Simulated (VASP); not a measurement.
Consider the following.

```yaml
crystal:
  lattice:
    - [4.12181, 0.00000, 0.00000]
    - [-2.06090, 3.56959, 0.00000]
    - [0.00000, 0.00000, 7.37272]
  atoms:
    - { symbol: Li, position: [0.00000, 0.00000, 0.25000] }
    - { symbol: Li, position: [0.00000, 0.00000, 0.75000] }
    - { symbol: Li, position: [0.33333, 0.66667, 0.58360] }
    - { symbol: Li, position: [0.66667, 0.33333, 0.41640] }
    - { symbol: Li, position: [0.66667, 0.33333, 0.08360] }
    - { symbol: Li, position: [0.33333, 0.66667, 0.91640] }
    - { symbol: P, position: [0.33333, 0.66667, 0.25000] }
    - { symbol: P, position: [0.66667, 0.33333, 0.75000] }
```

Calculation: LDA (Ceperley-Alder, Perdew-Zunger), VASP's LDA PAW potentials (set 64) (plane waves; VASP). Run with 400 eV cut-off, 5×5×3 Γ-centred mesh, Gaussian smearing of 0.010 eV, potentials Li_sv P.

Q: Give the energies of bands 9 to 18 at the high-symmetry points, in eV from the valence-band maximum.

A: 
```csv
band,Γ,M,K,A,L,H
9,-3.50,-3.28,-2.95,-2.41,-3.12,-2.87
10,-0.65,-2.55,-2.75,-2.41,-3.12,-2.87
11,-0.46,-1.96,-2.75,-0.23,-1.49,-2.43
12,-0.46,-1.90,-1.57,-0.23,-1.49,-2.43
13,0.00,-1.66,-1.57,-0.23,-1.46,-1.35
14,0.00,-0.93,-1.45,-0.23,-1.46,-1.35
15,2.64,1.95,0.43,3.73,1.94,2.51
16,3.83,2.91,5.57,3.73,1.94,2.51
17,3.83,3.79,5.57,3.73,4.64,4.18
18,3.96,4.43,5.68,3.73,4.64,4.18
```

The gap is indirect, 0.44 eV, from the valence maximum at Γ to the conduction minimum at K.

The structure comes from a computed database's Li3P entry (P6_3/mmc); how it stands against other phases isn't given here. The cell was not relaxed at this level.
